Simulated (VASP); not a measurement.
HoO:

```
Ho O
1.0
     3.06403    0.00000    0.00000
    -1.53202    2.65353    0.00000
     0.00000    0.00000    2.99034
Ho O
1 1
Direct
  0.00000 0.00000 0.00000
  0.66667 0.33333 0.50000
```

The cell comes from a database or a generator and needn't be the stable form of this composition.

Base run:

```yaml
Program: VASP 6.6.1
Functional: r2SCAN
Potentials_or_basis: VASP PAW PBE potentials, release 64 (Ho, O)
Cutoff: 520 eV
k_mesh: 7 × 7 × 6
Occupations: gaussian, width 0.05 eV
Spin: no spin polarisation
Hubbard_terms: Ho f U = 4 eV
```

Its results: band gap on the k mesh none (metal or under the smearing width); pressure 27.9 GPa.

Q: The run is repeated on the same cell with these changes: spin from no spin polarisation to collinear spin, random start; further incar settings from ALGO = Normal; EDIFF = 1e-07 to ALGO = Normal; EDIFF = 1e-06. What comes out?

A: Band gap on the k mesh none (metal or under the smearing width); pressure 28.4 GPa; net moment -3.74 μB per cell; site moments Ho -3.81; O +0.04 μB.

Caveats: the PAW data sets were made with another functional, which shifts forces and pressure a little; an odd number of electrons without spin polarisation forces a metal (some runs); a magnetic or distorted state may lie lower (some runs); U without spin polarisation on a metal has little footing (some runs); the magnetic or orbital state may not be the lowest (some runs); the pressure on the cell as given is tens of GPa (some runs); spin-orbit coupling is left out, which moves the levels of the heavy elements (some runs).

Not every run made on this cell is shown here.

Cost: of two timed runs behind this (r2SCAN+U single point; inputs of 2 atoms), the shorter needed 51 s of wall time and the longer 96 s, on one MPI rank of Intel Xeon 6975P-C (Granite Rapids). Launch command: `mpirun -np 1 vasp_std > vasp.out`. The hosts were shared with other jobs.
